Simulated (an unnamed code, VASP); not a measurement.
## Be2Sb in VASP and in the unnamed code

POSCAR

```
Be2Sb
1.0
    0.0000000000      2.7448070000      2.7448070000
    2.7448070000      0.0000000000      2.7448070000
    2.7448070000      2.7448070000      0.0000000000
Be Sb
2 1
Direct
    0.2500000000      0.2500000000      0.2500000000
    0.7500000000      0.7500000000      0.7500000000
    0.0000000000      0.0000000000      0.0000000000
```

INCAR.step1

```
SYSTEM = Be2Sb
PREC = Accurate
ENCUT = 520
EDIFF = 1E-5
ISMEAR = -1
SIGMA = 0.0102
LREAL = .FALSE.
LASPH = .TRUE.
NELM = 80
ALGO = Normal
ISIF = 2
LWAVE = .TRUE.
NBANDS = 12
GGA = PE
```

INCAR.step2

```
SYSTEM = Be2Sb
PREC = Accurate
ENCUT = 520
EDIFF = 1E-7
ISMEAR = -1
SIGMA = 0.0102
LREAL = .FALSE.
LASPH = .TRUE.
NELM = 80
ALGO = Normal
ISIF = 2
LWAVE = .FALSE.
LCHARG = .TRUE.
GGA = PE
LHFCALC = .TRUE.
AEXX = 0.25
PRECFOCK = Normal
HFRCUT = -1
LELF = .TRUE.
LVHAR = .TRUE.
NBANDS = 12
ISTART = 1
```

File KPOINTS:

```
Automatic mesh
0
G
  3 3 3
  0 0 0
```

Input for the unnamed code:

```yaml
crystal:
  lattice:
    - [0.0, 2.744807, 2.744807]
    - [2.744807, 0.0, 2.744807]
    - [2.744807, 2.744807, 0.0]
  atoms:
    - { symbol: Be, position: [0.25, 0.25, 0.25] }
    - { symbol: Be, position: [0.75, 0.75, 0.75] }
    - { symbol: Sb, position: [0.0, 0.0, 0.0] }
  symmetry: { tolerance: 0.0003 }
kpoints:
  mp_grid: { grid: [3, 3, 3], shift: [0, 0, 0] }
magnetization:
  spin_polarized: false
scf:
  occupations: { method: fermi_dirac, width: 0.0102 }
hamiltonian:
  pseudopotentials: { kind: paw }
  xc: pbe0
basis:
  ecutwfc: 420
  fft_grid_basis: typed
output:
  forces: true
  stress: true
  eigenvalues: true
  bader: true
  populations: true
  elf: true
  write_potential: true
  volumetric_format: npy
  dos:
    e_range: [-12, 8]
    de: 0.05
    projected: { site_lists: { Be: [Be], Sb: [Sb] } }
```

The cell was built by a generator and needn't be a form met in nature.

Alike in both runs: task single point; functional PBE0; k mesh 3 × 3 × 3; occupations fermi-dirac, width 0.0102 eV; no spin polarisation.

```csv
,VASP,unnamed code
version,VASP 6.6.1,unnamed code
potentials or method,"VASP PAW PBE potentials, release 64 (Be, Sb)",PAW plane waves
plane-wave cutoff (eV),520,420
valence electrons in the cell,9,19
```

VASP gave:

- pressure (GPa): 23.8

Problem. What did the unnamed code give for the same quantities?

Solution. Pressure (GPa): 24.9.

The functional is the same, so the differences come from potentials, cutoffs and numerics. The two sets of potentials don't hold the same shells in valence. The unnamed code warned: «filled_band_counts_differ_across_k_points».

Caveats: the k mesh is coarse (spacing up to 0.66 Å⁻¹), so the values aren't converged, least of all with exact exchange; so large a pressure means that the cell lies far from this level's equilibrium, or that cutoff or potentials fall short (VASP); the potentials were made for another functional, which shifts forces and pressure (VASP). The runs have no spin-orbit coupling, so splittings on Sb are missing.
